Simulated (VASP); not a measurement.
# LiCuI2 (CuAu-ordered zincblende type (invented)) in VASP: notebook

The runs below take LiCuI2 (CuAu-ordered zincblende type (invented)) through single point, relaxation of the atoms, with PBEsol.

All numbers are computed with VASP 6.6.1; they aren't measurements. Logs are shortened: lines on timing, memory, paths and dates and some standing lists are left out, and cuts for length are marked.

**1. The cell of the first run**

It takes space group P-4m2 (No. 115, tetragonal). Conventional cell: a = 4.276 Å, b = 4.276 Å, c = 6.176 Å, α = 90.00°, β = 90.00°, γ = 90.00°. Li (site symmetry -4m2) has 4 I at 2.70 Å within 3.6 Å. Cu (site symmetry -4m2) has 4 I at 2.58 Å within 3.4 Å. Within 3.4 Å of I (site symmetry 2mm) lie 2 Cu at 2.58 Å and 2 Li at 2.70 Å.

**2. Single point, PBEsol (strain hydro of -0.005, then relaxed in part)**

File INCAR:

```
PREC = Accurate
ENCUT = 520
EDIFF = 1E-6
ISMEAR = 0
SIGMA = 0.01
LREAL = False
LASPH = True
NELM = 100
ALGO = Normal
ISIF = 2
LWAVE = False
LCHARG = False
GGA = PS
NBANDS = 22
```

File KPOINTS:

```
Automatic mesh
0
Gamma
  6 6 4
```

File POSCAR:

```
LiCuI2
1.0
    4.2756146826      0.0000000000      0.0000000000
    0.0000000000      4.2756146826      0.0000000000
    0.0000000000      0.0000000000      6.1759581115
Li Cu I
1 1 2
Direct
    0.0000000000      0.0000000000      0.0000000000
    0.5000000000      0.5000000000      0.5000000000
    0.0000000000      0.5000000000      0.2662581964
    0.5000000000      0.0000000000      0.7337418036
```

Potentials or basis: VASP PAW PBE potentials, release 64 (Li_sv, Cu, I).

Started as:

```bash
cat potpaw_PBE.64/Li_sv/POTCAR potpaw_PBE.64/Cu/POTCAR potpaw_PBE.64/I/POTCAR > POTCAR
mpirun -np 1 vasp_std > vasp.out
```

OUTCAR:

```text
PREC = Accurate
   ENCUT = 520
   EDIFF = 1E-6
   ISMEAR = 0
   LREAL = False
   LASPH = True
   NELM = 100
   ISIF = 2
   GGA = PS

 ion  position               nearest neighbor table
   1  0.000  0.000  0.000-   3 2.70   4 2.70   3 2.70   4 2.70
   2  0.500  0.500  0.500-   3 2.58   4 2.58   4 2.58   3 2.58
   3  0.000  0.500  0.266-   2 2.58   2 2.58   1 2.70   1 2.70
   4  0.500  0.000  0.734-   2 2.58   2 2.58   1 2.70   1 2.70

  LATTYP: Found a simple tetragonal cell.
 ALAT       =     4.2756146826
 C/A-ratio  =     1.4444608717

  Lattice vectors:

 A1 = (   4.2756146826,   0.0000000000,   0.0000000000)
 A2 = (   0.0000000000,   4.2756146826,   0.0000000000)
 A3 = (   0.0000000000,   0.0000000000,   6.1759581115)

Analysis of symmetry for initial positions (statically):
=====================================================================
 Subroutine PRICEL returns:
 Original cell was already a primitive cell.

 Routine SETGRP: Setting up the symmetry group for a
 simple tetragonal supercell.

 Subroutine GETGRP returns: Found  8 space group operations
 (whereof  8 operations were pure point group operations)
 out of a pool of 16 trial point group operations.

The static configuration has the point symmetry D_2d.

Analysis of symmetry for dynamics (positions and initial velocities):
=====================================================================
 Subroutine PRICEL returns:
 Original cell was already a primitive cell.

 Routine SETGRP: Setting up the symmetry group for a
 simple tetragonal supercell.

 Subroutine GETGRP returns: Found  8 space group operations
 (whereof  8 operations were pure point group operations)
 out of a pool of 16 trial point group operations.

The dynamic configuration has the point symmetry D_2d.

 Subroutine INISYM returns: Found  8 space group operations
 (whereof  8 operations are pure point group operations),
 and found     1 'primitive' translations

----------------------------------------------------------------------------------------

                                     Primitive cell

  volume of cell :     112.9020

  direct lattice vectors                    reciprocal lattice vectors
     4.275614683  0.000000000  0.000000000     0.233884499  0.000000000  0.000000000
     0.000000000  4.275614683  0.000000000     0.000000000  0.233884499  0.000000000
     0.000000000  0.000000000  6.175958111     0.000000000  0.000000000  0.161918197

  length of vectors
     4.275614683  4.275614683  6.175958111     0.233884499  0.233884499  0.161918197

  position of ions in fractional coordinates (direct lattice)
     0.000000000  0.000000000  0.000000000
     0.500000000  0.500000000  0.500000000
     0.000000000  0.500000000  0.266258196
     0.500000000  0.000000000  0.733741804

  ion indices of the primitive-cell ions
   primitive index   ion index
                 1           1
                 2           2
                 3           3
                 4           4

----------------------------------------------------------------------------------------

 KPOINTS: Automatic mesh

Automatic generation of k-mesh.
 Grid dimensions read from file:
 generate k-points for:    6    6    4

 Generating k-lattice:

  Cartesian coordinates                     Fractional coordinates (reciprocal lattice)
     0.038980750  0.000000000  0.000000000     0.166666667  0.000000000  0.000000000
     0.000000000  0.038980750  0.000000000     0.000000000  0.166666667  0.000000000
     0.000000000  0.000000000  0.040479549     0.000000000  0.000000000  0.250000000

  Length of vectors
     0.038980750  0.038980750  0.040479549

  Shift w.r.t. Gamma in fractional coordinates (k-lattice)
     0.000000000  0.000000000  0.000000000

 Subroutine IBZKPT returns following result:
 ===========================================

 Found     30 irreducible k-points:

 Following reciprocal coordinates:
            Coordinates               Weight
  0.000000  0.000000  0.000000      1.000000
  0.166667  0.000000  0.000000      4.000000
  0.333333  0.000000  0.000000      4.000000
  0.500000  0.000000  0.000000      2.000000
  0.166667  0.166667  0.000000      4.000000
  0.333333  0.166667  0.000000      8.000000
[... 16 lines left out ...]
  0.333333  0.000000  0.500000      4.000000
  0.500000  0.000000  0.500000      2.000000
 [... further k-points ...]
   k-points           NKPTS =     30   k-points in BZ     NKDIM =     30   number of bands    NBANDS=     22
   number of dos      NEDOS =    301   number of ions     NIONS =      4
   total plane-waves  NPLWV =  49152
   dimension x,y,z NGX =    32 NGY =   32 NGZ =   48
   dimension x,y,z NGXF=    64 NGYF=   64 NGZF=   96
   ions per type =               1   1   2
   NGX,Y,Z   is equivalent  to a cutoff of  12.44, 12.44, 12.92 a.u.
   NGXF,Y,Z  is equivalent  to a cutoff of  24.88, 24.88, 25.84 a.u.
 SYSTEM =  unknown system
   PREC   = accura    normal or accurate (medium, high low for compatibility)
   ISTART =      0    job   : 0-new  1-cont  2-samecut
   ICHARG =      2    charge: 1-file 2-atom 10-const
   ISPIN  =      1    spin polarized calculation?
   LNONCOLLINEAR =      F non collinear calculations
   LSORBIT =      F    spin-orbit coupling
   LASPH  =      T    aspherical Exc in radial PAW
   ENCUT  =  520.0 eV  38.22 Ry    6.18 a.u.   7.95  7.95 11.48*2*pi/ulx,y,z
   NELM   =    100;   NELMIN=  2; NELMDL= -5     # of ELM steps
   EDIFF  = 0.1E-05   stopping-criterion for ELM
   LREAL  =      F    real-space projection
   EDIFFG = 0.1E-04   stopping-criterion for IOM
   NSW    =      0    number of steps for IOM
   IBRION =     -1    ionic relax: 0-MD 1-quasi-New 2-CG
   NFREE  =      0    steps in history (QN), initial steepest desc. (CG)
   ISIF   =      2    stress and relaxation
   ISYM   =      2    0-nonsym 1-usesym 2-fastsym
   POTIM  = 0.5000    time-step for ionic-motion
   TEBEG  =    0.0;   TEEND  =   0.0 temperature during run
   PSTRESS=    0.0 pullay stress
   NELECT =      28.0000    total number of electrons
   NUPDOWN=      -1.0000    fix difference up-down
   EMIN   =  10.00;   EMAX   =-10.00  energy-range for DOS
   EFERMI =   0.00;   METHOD = LEGACY
   ISMEAR =     0;   SIGMA  =   0.01  broadening in eV -4-tet -1-fermi 0-gaus
   EFERMI_NEDOS =   21; number of points for ismear=-14 and -15
   IALGO  =     38    algorithm
   IMIX   =      4    mixing-type and parameters
     AMIX     =   0.40;   BMIX     =  1.00
     AMIX_MAG =   1.60;   BMIX_MAG =  1.00
  volume/ion in A,a.u.               =      28.23       190.47
  Fermi-wavevector in a.u.,A,eV,Ry     =   1.028554  1.943685 14.393916  1.057923
  Thomas-Fermi vector in A             =   2.162556
   LORBIT       =      0    0 simple, 1 ext, 2 COOP (PROOUT), +10 PAW based schemes
   GGA     = PS    functional components
   LHFCALC =     F    Hartree Fock is set to
   AEXX    =    0.0000 exact exchange contribution
   IVDW    =     0    specifies the selected vdW correction
   LEPSILON=     F    determine dielectric tensor
   LRPA    =     F    only Hartree local field effects (RPA)
 non-spin polarized calculation
 Gauss-broadening in eV      SIGMA  =   0.01
  energy-cutoff  :      520.00
  volume of cell :      112.90
 maximum number of plane-waves:      3104
 NGX is ok and might be reduce to    32
   NGX = 15   NGY = 15   NGZ = 23

 number of electron      28.0000006 magnetization

 Free energy of the ion-electron system (eV)
  ---------------------------------------------------
  ext. energy  EPLUGINS =         0.00000000
  ---------------------------------------------------
  free energy    TOTEN  =       -12.39240885 eV

  energy without entropy =      -12.39240885  energy(sigma->0) =      -12.39240885

 E-fermi :   3.3755     XC(G=0):  -8.5124

 val. band max:        3.2681114831   @ k =   0.0000   0.0000   0.0000
 cond. band min:       5.4018849793   @ k =   0.0000   0.0000   0.0000
 fundamental gap:      2.1337734962
 Fermi energy:         3.3754810108

 k-point     1 :       0.0000    0.0000    0.0000
  band No.  band energies     occupation
      1     -42.0166      2.00000
      2     -10.0145      2.00000
      3      -9.3476      2.00000
      4      -1.2618      2.00000
      5       0.0065      2.00000
      6       0.0065      2.00000
[... 14 lines left out ...]
     21      12.1380      0.00000
     22      12.9696      0.00000

 k-point     2 :       0.1667    0.0000    0.0000
  band No.  band energies     occupation
      1     -42.0166      2.00000
      2      -9.9344      2.00000
      3      -9.3459      2.00000
      4      -1.1411      2.00000
      5      -0.3210      2.00000
      6       0.0430      2.00000
[... 14 lines left out ...]
     21      11.6232      0.00000
     22      12.0581      0.00000

 k-point     3 :       0.3333    0.0000    0.0000
  band No.  band energies     occupation
      1     -42.0166      2.00000
      2      -9.7341      2.00000
      3      -9.3773      2.00000
      4      -1.1212      2.00000
      5      -0.5935      2.00000
      6      -0.1788      2.00000
[... 14 lines left out ...]
     21      10.7856      0.00000
     22      10.8475      0.00000
[... 476 lines left out ...]
 k-point    23 :       0.3333    0.0000    0.5000
  band No.  band energies     occupation
      1     -42.0166      2.00000
      2      -9.6386      2.00000
      3      -9.4718      2.00000
      4      -1.5252      2.00000
      5      -0.7994      2.00000
      6       0.1170      2.00000
[... 14 lines left out ...]
     21      10.3294      0.00000
     22      10.6541      0.00000

 k-point    24 :       0.5000    0.0000    0.5000
  band No.  band energies     occupation
      1     -42.0165      2.00000
      2      -9.5380      2.00000
      3      -9.4713      2.00000
      4      -1.8163      2.00000
      5      -1.0260      2.00000
      6       0.1496      2.00000
[... 14 lines left out ...]
     21      10.9027      0.00000
     22      10.9453      0.00000

 [... further k-points ...]

------------------------ aborting loop because EDIFF is reached ----------------------------------------

  FORCE on cell =-STRESS in cart. coord.  units (eV):
  Direction    XX          YY          ZZ          XY          YZ          ZX
  --------------------------------------------------------------------------------------
  -------------------------------------------------------------------------------------
  Total        0.3452379      0.3452379      0.3356851      0.0000000      0.0000000      0.0000000
  in kB        4.8992269      4.8992269      4.7636646      0.0000000      0.0000000      0.0000000
  external PRESSURE =       4.8540394 kB  Pullay stress =       0.0000000 kB

 VOLUME and BASIS-vectors are now :
 -----------------------------------------------------------------------------
  energy-cutoff  :      520.00
  volume of cell :      112.90
      direct lattice vectors                 reciprocal lattice vectors
     4.275614683  0.000000000  0.000000000     0.233884499  0.000000000  0.000000000
     0.000000000  4.275614683  0.000000000     0.000000000  0.233884499  0.000000000
     0.000000000  0.000000000  6.175958111     0.000000000  0.000000000  0.161918197

 POSITION                                       TOTAL-FORCE (eV/Angst)
 -----------------------------------------------------------------------------------
      0.00000      0.00000      0.00000        -0.000000     -0.000000      0.000000
      2.13781      2.13781      3.08798        -0.000000      0.000000      0.000000
      0.00000      2.13781      1.64440        -0.000000     -0.000000     -0.005439
      2.13781      0.00000      4.53156         0.000000     -0.000000      0.005439
 -----------------------------------------------------------------------------------
    total drift:                                0.000000      0.000000      0.000000

  FREE ENERGIE OF THE ION-ELECTRON SYSTEM (eV)
  ---------------------------------------------------
  free  energy   TOTEN  =       -12.3924088520 eV

  energy  without entropy=      -12.3924088520  energy(sigma->0) =      -12.39240885
```

Wall time 52 s (1 thread of Intel Xeon Platinum 8259CL at 2.50GHz (Skylake/Cascade Lake), shared host); peak memory 0.26 GiB.

Results:

* Free energy: -12.3924 eV
* Largest force: 0.005 eV/Å
* Band gap on the k mesh: 2.13 eV

Forces on the atoms (eV/Å):
```
Li   0.000  0.000  0.000
Cu   0.000  0.000  0.000
I    0.000  0.000 -0.005
I    0.000  0.000  0.005
```

Levels at points of the mesh, in eV from the valence-band top:
```csv
k point,band 10,band 11,band 12,band 13,band 14,band 15,band 16,band 17,band 18,band 19
"(0.00, 0.00, 0.00)",-1.45,-1.37,-0.06,0.00,0.00,2.13,2.94,4.16,5.33,5.37
"(0.50, 0.00, 0.00)",-1.46,-1.08,-0.91,-0.88,-0.40,3.86,4.87,5.66,5.96,6.08
"(0.50, 0.50, 0.00)",-1.43,-1.35,-1.35,-1.12,-1.08,2.93,2.93,3.22,4.87,9.45
"(0.00, 0.00, 0.50)",-1.45,-1.36,-0.56,-0.29,-0.29,3.65,3.73,3.85,5.44,6.84
"(0.50, 0.00, 0.50)",-1.47,-0.94,-0.90,-0.38,-0.35,2.60,4.34,5.62,5.62,5.72
"(0.50, 0.50, 0.50)",-1.42,-1.41,-1.41,-1.24,-1.03,4.71,4.71,5.24,6.26,6.26
```

Caveat: the cell differs from its parent crystal (strain hydro of -0.005, then relaxed in part); the cutoff is under 1.25 times the usual one of these potentials, so pressure, stress and relaxed cells hold a basis-set (Pulay) error; the PAW data sets were made with another functional, which shifts forces and pressure a little; spin-orbit coupling is left out, which moves the levels of the heavy elements. A k mesh can miss the band edges.

**3. Single point, PBEsol (strain xx of -0.005, then relaxed in part)**

File INCAR:

```
SYSTEM = LiCuI2
  PREC = Accurate
  ENCUT = 520
  EDIFF = 1E-6
  ISMEAR = 0
  SIGMA = 0.01
  LREAL = .False.
  LASPH = .True.
  NELM = 60
  ALGO = Normal
  ISIF = 2
  LWAVE = .False.
  LCHARG = .True.
  GGA = PS
  LELF = .True.
  LVHAR = .True.
  NBANDS = 22
```

File KPOINTS:

```
Automatic mesh
0
Gamma
  6 6 4
  0 0 0
```

File POSCAR:

```
LiCuI2
1.0
    4.2756146826      0.0000000000      0.0000000000
    0.0000000000      4.2971001835      0.0000000000
    0.0000000000      0.0000000000      6.2069930768
Li Cu I
1 1 2
Direct
    0.0000000000      0.0000000000      0.0004751801
    0.5000000000      0.5000000000      0.5005479090
    0.0000000000      0.5000000000      0.2666310316
    0.5000000000      0.0000000000      0.7323458792
```

Potentials or basis: VASP PAW PBE potentials, release 64 (Li_sv, Cu, I).

Started as:

```bash
cat potpaw_PBE.64/Li_sv/POTCAR potpaw_PBE.64/Cu/POTCAR potpaw_PBE.64/I/POTCAR > POTCAR
mpirun -np 1 vasp_std > vasp.out
```

It took 82 s on 1 thread of Intel Xeon Platinum 8259CL at 2.50GHz (Skylake/Cascade Lake), shared host; peak memory 0.29 GiB.

The run converged. Its results:

* Free energy: -12.3948 eV
* Largest force: 0.006 eV/Å
* Band gap on the k mesh: 2.10 eV

Forces on the atoms (eV/Å):
```
Li   0.000  0.000  0.000
Cu   0.000  0.000  0.000
I    0.000  0.000 -0.006
I    0.000  0.000  0.006
```

Levels at points of the mesh, in eV from the valence-band top:
```csv
k point,band 11,band 12,band 13,band 14,band 15,band 16,band 17,band 18
"(0.00, 0.00, 0.00)",-1.35,-0.07,-0.01,0.00,2.10,2.95,4.15,5.32
"(0.50, 0.00, 0.00)",-1.06,-0.91,-0.86,-0.41,3.81,4.85,5.59,5.91
"(0.00, 0.50, 0.00)",-1.07,-0.90,-0.87,-0.39,3.85,4.87,5.62,5.92
"(0.50, 0.50, 0.00)",-1.34,-1.33,-1.11,-1.07,2.94,2.94,3.22,4.85
"(0.00, 0.00, 0.50)",-1.34,-0.56,-0.29,-0.27,3.60,3.72,3.85,5.43
"(0.50, 0.00, 0.50)",-0.94,-0.89,-0.38,-0.36,2.57,4.30,5.58,5.61
"(0.00, 0.50, 0.50)",-0.92,-0.90,-0.39,-0.34,2.60,4.31,5.60,5.62
"(0.50, 0.50, 0.50)",-1.40,-1.39,-1.22,-1.02,4.68,4.69,5.20,6.21
```

Caveat: the cell differs from its parent crystal (strain xx of -0.005, then relaxed in part); the cutoff is under 1.25 times the usual one of these potentials, so pressure, stress and relaxed cells hold a basis-set (Pulay) error; the PAW data sets were made with another functional, which shifts forces and pressure a little; spin-orbit coupling is left out, which moves the levels of the heavy elements. A k mesh can miss the band edges.

**4. Relaxation of the atoms, PBEsol (strain hydro of -0.005)**

File INCAR:

```
PREC = Accurate
ENCUT = 520
EDIFF = 1E-6
ISMEAR = 0
SIGMA = 0.01
LREAL = F
LASPH = T
NELM = 60
ALGO = Normal
ISIF = 2
LWAVE = F
LCHARG = F
GGA = PS
IBRION = 2
NSW = 50
EDIFFG = -0.002
```

File KPOINTS:

```
Automatic mesh
0
Gamma
  6 6 4
```

File POSCAR:

```
LiCuI2
1.0
    4.2756146826      0.0000000000      0.0000000000
    0.0000000000      4.2756146826      0.0000000000
    0.0000000000      0.0000000000      6.1759581115
Li Cu I
1 1 2
Direct
    0.0000000000      0.0000000000      0.0000000000
    0.5000000000      0.5000000000      0.5000000000
    0.0000000000      0.5000000000      0.2674876855
    0.5000000000      0.0000000000      0.7325123145
```

Started as:

```bash
cat potpaw_PBE.64/Li_sv/POTCAR potpaw_PBE.64/Cu/POTCAR potpaw_PBE.64/I/POTCAR > POTCAR
mpirun -np 1 vasp_std > vasp.out
```

Run time: 81 s. Hardware: 1 thread of Intel Xeon Platinum 8259CL at 2.50GHz (Skylake/Cascade Lake), shared host; peak memory 0.25 GiB.

It converged, with:

```yaml
Free_energy: -12.3924 eV
Energy_gained_by_relaxing: 0.1 meV/atom
Ionic_steps: 3
Band_gap_on_the_k_mesh: 2.13 eV
```

Step by step:
```tsv
step	energy change (eV)	largest force (eV/Å)	pressure (GPa)
1	0.0000	0.0517	0.52
2	-0.0002	0.0368	0.50
3	-0.0004	0.0014	0.47
```

Final structure:
```
Li Cu I
1.0
     4.27561    0.00000    0.00000
     0.00000    4.27561    0.00000
     0.00000    0.00000    6.17596
Li Cu I
1 1 2
Direct
  0.00000 0.00000 0.00000
  0.50000 0.50000 0.50000
  0.00000 0.50000 0.26608
  0.50000 0.00000 0.73392
```

Levels at points of the mesh, in eV from the valence-band top:
| k point | band 11 | band 12 | band 13 | band 14 | band 15 | band 16 | band 17 | band 18 |
| --- | --- | --- | --- | --- | --- | --- | --- | --- |
| (0.00, 0.00, 0.00) | -1.37 | -0.06 | 0.00 | 0.00 | 2.13 | 2.94 | 4.16 | 5.34 |
| (0.50, 0.00, 0.00) | -1.08 | -0.91 | -0.88 | -0.40 | 3.86 | 4.87 | 5.66 | 5.96 |
| (0.50, 0.50, 0.00) | -1.35 | -1.35 | -1.12 | -1.08 | 2.93 | 2.93 | 3.22 | 4.87 |
| (0.00, 0.00, 0.50) | -1.36 | -0.56 | -0.29 | -0.29 | 3.65 | 3.73 | 3.85 | 5.44 |
| (0.50, 0.00, 0.50) | -0.94 | -0.90 | -0.38 | -0.35 | 2.60 | 4.34 | 5.62 | 5.62 |
| (0.50, 0.50, 0.50) | -1.41 | -1.41 | -1.24 | -1.03 | 4.71 | 4.71 | 5.24 | 6.26 |

Caveat: the cell differs from its parent crystal (strain hydro of -0.005); the cutoff is under 1.25 times the usual one of these potentials, so pressure, stress and relaxed cells hold a basis-set (Pulay) error; the PAW data sets were made with another functional, which shifts forces and pressure a little; spin-orbit coupling is left out, which moves the levels of the heavy elements. A k mesh can miss the band edges.

**5. Summary**

```tsv
task	cell	gap on the mesh (eV)	largest force (eV/Å)
single point	a = 4.276, b = 4.276, c = 6.176 Å, 4 atoms, strain hydro of -0.005, then relaxed in part	2.13	0.01
single point	a = 4.276, b = 4.297, c = 6.207 Å, 4 atoms, strain xx of -0.005, then relaxed in part	2.10	0.01
relaxation of the atoms	atoms relaxed from a = 4.276, b = 4.276, c = 6.176 Å, 4 atoms, strain hydro of -0.005	2.13	-
```

Alike in all rows: level PBEsol; potentials or basis VASP PAW PBE potentials, release 64 (Li_sv, Cu, I); no spin polarisation; k mesh 6 × 6 × 4; cutoff (eV) 520; smearing gaussian 0.01 eV.

Caveats: the cutoff is under 1.25 times the usual one of these potentials, so pressure, stress and relaxed cells hold a basis-set (Pulay) error; the PAW data sets were made with another functional, which shifts forces and pressure a little; spin-orbit coupling is left out, which moves the levels of the heavy elements.

Total energies depend on the potentials used, so only differences within one code and one set of settings carry meaning.
